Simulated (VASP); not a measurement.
# TlPd3 (Pm-3m) in VASP: single point with r2SCAN

Aim: the single point of TlPd3 with r2SCAN.

All numbers are computed with VASP 6.6.1; they aren't measurements. Logs are shortened: lines on timing, memory, paths and dates and some standing lists are left out, and cuts for length are marked.

### 1 The cell of the first run

It takes space group Pm-3m (No. 221, cubic). Conventional cell: a = 4.015 Å, b = 4.015 Å, c = 4.015 Å, α = 90.00°, β = 90.00°, γ = 90.00°. Within 3.7 Å of Pd (site symmetry 4/mmm) lie 8 Pd at 2.84 Å and 4 Tl at 2.84 Å. Tl (site symmetry m-3m) has 12 Pd at 2.84 Å within 3.7 Å.

### 2 Single point, r2SCAN

The input, POSCAR:

```
TlPd3
1.0
    4.0152680000      0.0000000000      0.0000000000
    0.0000000000      4.0152680000      0.0000000000
    0.0000000000      0.0000000000      4.0152680000
Pd Tl
3 1
Direct
    0.0000000000      0.5000000000      0.5000000000
    0.5000000000      0.0000000000      0.5000000000
    0.5000000000      0.5000000000      0.0000000000
    0.0000000000      0.0000000000      0.0000000000
```

The input, INCAR.step1:

```
ALGO = Normal ; EDIFF = 1E-5
ENCUT = 550 ; GGA = PE
GGA_COMPAT = False ; ISMEAR = -1
LASPH = True ; LCHARG = False
LREAL = False ; LWAVE = True
NBANDS = 30 ; NELM = 120
PREC = Accurate ; SIGMA = 0.1
```

The input, INCAR.step2:

```
ALGO = Normal ; EDIFF = 1E-6
ENCUT = 550 ; GGA_COMPAT = False
ISIF = 2 ; ISMEAR = -1
ISTART = 1 ; LASPH = True
LCHARG = False ; LMIXTAU = True
LREAL = False ; LWAVE = False
METAGGA = R2SCAN ; NBANDS = 30
NELM = 120 ; PREC = Accurate
SIGMA = 0.1
```

The input, KPOINTS:

```
k-points
0
Gamma
  8 8 8
```

Potentials or basis: VASP PAW PBE potentials, release 64 (Pd, Tl_d).

Launch:

```sh
$ cat potpaw_PBE.64/Pd/POTCAR potpaw_PBE.64/Tl_d/POTCAR > POTCAR
$ cp INCAR.step1 INCAR
$ mpirun -np 1 vasp_std > vasp.out
$ cp INCAR.step2 INCAR
$ mpirun -np 1 vasp_std > vasp.out
```

OUTCAR:

```text
EDIFF = 1E-6
   ENCUT = 550
   ISIF = 2
   ISMEAR = -1
   ISTART = 1
   LASPH = True
   LREAL = False
   METAGGA = R2SCAN
   NELM = 120
   PREC = Accurate

 ion  position               nearest neighbor table
   1  0.000  0.500  0.500-   2 2.84   3 2.84   4 2.84   3 2.84   4 2.84   2 2.84   4 2.84   4 2.84
                             2 2.84   3 2.84   3 2.84   2 2.84
   2  0.500  0.000  0.500-   1 2.84   3 2.84   4 2.84   3 2.84   4 2.84   1 2.84   3 2.84   3 2.84
                             1 2.84   4 2.84   4 2.84   1 2.84
   3  0.500  0.500  0.000-   1 2.84   2 2.84   4 2.84   1 2.84   2 2.84   2 2.84   4 2.84   2 2.84
                             1 2.84   4 2.84   1 2.84   4 2.84
   4  0.000  0.000  0.000-   1 2.84   2 2.84   3 2.84   1 2.84   2 2.84   1 2.84   3 2.84   1 2.84
                             2 2.84   3 2.84   2 2.84   3 2.84

  LATTYP: Found a simple cubic cell.
 ALAT       =     4.0152680000

  Lattice vectors:

 A1 = (   4.0152680000,   0.0000000000,   0.0000000000)
 A2 = (   0.0000000000,   4.0152680000,   0.0000000000)
 A3 = (   0.0000000000,   0.0000000000,   4.0152680000)

Analysis of symmetry for initial positions (statically):
=====================================================================
 Subroutine PRICEL returns:
 Original cell was already a primitive cell.

 Routine SETGRP: Setting up the symmetry group for a
 simple cubic supercell.

 Subroutine GETGRP returns: Found 48 space group operations
 (whereof 48 operations were pure point group operations)
 out of a pool of 48 trial point group operations.

The static configuration has the point symmetry O_h .

Analysis of symmetry for dynamics (positions and initial velocities):
=====================================================================
 Subroutine PRICEL returns:
 Original cell was already a primitive cell.

 Routine SETGRP: Setting up the symmetry group for a
 simple cubic supercell.

 Subroutine GETGRP returns: Found 48 space group operations
 (whereof 48 operations were pure point group operations)
 out of a pool of 48 trial point group operations.

The dynamic configuration has the point symmetry O_h .

 Subroutine INISYM returns: Found 48 space group operations
 (whereof 48 operations are pure point group operations),
 and found     1 'primitive' translations

[... 86 lines left out ...]
   NGX,Y,Z   is equivalent  to a cutoff of  13.25, 13.25, 13.25 a.u.
   NGXF,Y,Z  is equivalent  to a cutoff of  26.50, 26.50, 26.50 a.u.
 SYSTEM =  unknown system
   PREC   = accura    normal or accurate (medium, high low for compatibility)
   ISTART =      1    job   : 0-new  1-cont  2-samecut
   ICHARG =      0    charge: 1-file 2-atom 10-const
   ISPIN  =      1    spin polarized calculation?
   LNONCOLLINEAR =      F non collinear calculations
   LSORBIT =      F    spin-orbit coupling
   LASPH  =      T    aspherical Exc in radial PAW
   ENCUT  =  550.0 eV  40.42 Ry    6.36 a.u.   7.68  7.68  7.68*2*pi/ulx,y,z
   NELM   =    120;   NELMIN=  2; NELMDL=  0     # of ELM steps
   EDIFF  = 0.1E-05   stopping-criterion for ELM
   LREAL  =      F    real-space projection
[... 7 lines left out ...]
   TEBEG  =    0.0;   TEEND  =   0.0 temperature during run
   PSTRESS=    0.0 pullay stress
   NELECT =      43.0000    total number of electrons
   NUPDOWN=      -1.0000    fix difference up-down
   EMIN   =  10.00;   EMAX   =-10.00  energy-range for DOS
   EFERMI =   0.00;   METHOD = LEGACY
   ISMEAR =    -1;   SIGMA  =   0.10  broadening in eV -4-tet -1-fermi 0-gaus
   EFERMI_NEDOS =   21; number of points for ismear=-14 and -15
   IALGO  =     38    algorithm
   IMIX   =      4    mixing-type and parameters
     AMIX     =   0.40;   BMIX     =  1.00
     AMIX_MAG =   1.60;   BMIX_MAG =  1.00
  volume/ion in A,a.u.               =      16.18       109.21
  Fermi-wavevector in a.u.,A,eV,Ry     =   1.428400  2.699284 27.760320  2.040326
  Thomas-Fermi vector in A             =   2.548466
   LORBIT       =      0    0 simple, 1 ext, 2 COOP (PROOUT), +10 PAW based schemes
   METAGGA = R2SCAN    functional components
   LHFCALC =     F    Hartree Fock is set to
   AEXX    =    0.0000 exact exchange contribution
   IVDW    =     0    specifies the selected vdW correction
   LEPSILON=     F    determine dielectric tensor
   LRPA    =     F    only Hartree local field effects (RPA)
 non-spin polarized calculation
  energy-cutoff  :      550.00
  volume of cell :       64.74
 maximum number of plane-waves:      1924
 NGX is ok and might be reduce to    32
   NGX = 15   NGY = 15   NGZ = 15

 number of electron      42.9999992 magnetization

 Free energy of the ion-electron system (eV)
  ---------------------------------------------------
  ext. energy  EPLUGINS =         0.00000000
  ---------------------------------------------------
  free energy    TOTEN  =      -122.89670093 eV

  energy without entropy =     -122.79660935  energy(sigma->0) =     -122.84665514

 E-fermi :   9.7049     XC(G=0): -13.7150

 val. band max:        9.6959437731   @ k =   0.5000   0.3750   0.3750
 cond. band min:       9.7708826740   @ k =   0.5000   0.5000   0.0000
 fundamental gap:      0.0749389009
 Fermi energy:         9.7048693804

 k-point     1 :       0.0000    0.0000    0.0000
  band No.  band energies     occupation
      1      -2.3607      2.00000
      2      -2.3607      2.00000
      3      -2.2240      2.00000
      4      -2.2240      2.00000
      5      -2.2240      2.00000
      6      -0.0814      2.00000
[... 781 lines left out ...]
     29      20.3580      0.00000
     30      22.2550      0.00000

 [... further k-points ...]

------------------------ aborting loop because EDIFF is reached ----------------------------------------

  FORCE on cell =-STRESS in cart. coord.  units (eV):
  Direction    XX          YY          ZZ          XY          YZ          ZX
  --------------------------------------------------------------------------------------
  -------------------------------------------------------------------------------------
  Total        1.7967951      1.7967951      1.7967951      0.0000000      0.0000000     -0.0000000
  in kB       44.4698351     44.4698351     44.4698351      0.0000000      0.0000000     -0.0000000
  external PRESSURE =      44.4698351 kB  Pullay stress =       0.0000000 kB

 VOLUME and BASIS-vectors are now :
 -----------------------------------------------------------------------------
  energy-cutoff  :      550.00
  volume of cell :       64.74
      direct lattice vectors                 reciprocal lattice vectors
     4.015268000  0.000000000  0.000000000     0.249049379  0.000000000  0.000000000
     0.000000000  4.015268000  0.000000000     0.000000000  0.249049379  0.000000000
     0.000000000  0.000000000  4.015268000     0.000000000  0.000000000  0.249049379

 POSITION                                       TOTAL-FORCE (eV/Angst)
 -----------------------------------------------------------------------------------
      0.00000      2.00763      2.00763         0.000000      0.000000      0.000000
      2.00763      0.00000      2.00763         0.000000      0.000000      0.000000
      2.00763      2.00763      0.00000         0.000000      0.000000      0.000000
      0.00000      0.00000      0.00000         0.000000      0.000000      0.000000
 -----------------------------------------------------------------------------------
    total drift:                                0.000000     -0.000000     -0.000000

  FREE ENERGIE OF THE ION-ELECTRON SYSTEM (eV)
  ---------------------------------------------------
  free  energy   TOTEN  =      -122.8967009317 eV

  energy  without entropy=     -122.7966093493  energy(sigma->0) =     -122.84665514
```

OUTCAR.step1:

```text
EDIFF = 1E-5
   ENCUT = 550
   GGA = PE
   ISMEAR = -1
   LASPH = True
   LREAL = False
[... 1023 lines left out ...]
      2.00763      0.00000      2.00763         0.000000      0.000000      0.000000
      2.00763      2.00763      0.00000         0.000000      0.000000      0.000000
      0.00000      0.00000      0.00000         0.000000      0.000000      0.000000
 -----------------------------------------------------------------------------------
    total drift:                                0.000000     -0.000000     -0.000000

  FREE ENERGIE OF THE ION-ELECTRON SYSTEM (eV)
  ---------------------------------------------------
  free  energy   TOTEN  =       -18.5471725496 eV

  energy  without entropy=      -18.4393839258  energy(sigma->0) =      -18.49327824
```

Wall time 2.7 min (1 thread of AMD EPYC 7R13 (Zen 3), shared host); peak memory 0.2 GiB.

Results:

| Property | Result |
| --- | --- |
| Free energy | -122.8967 eV |
| Pressure | 4.4 GPa |
| Band gap on the k mesh | zero (an odd number of electrons rules out a gap without spin polarisation) |

Caveat: the cell stands under pressure; the PAW data sets were made with another functional, which shifts forces and pressure a little; spin-orbit coupling is left out, which moves the levels of the heavy elements.
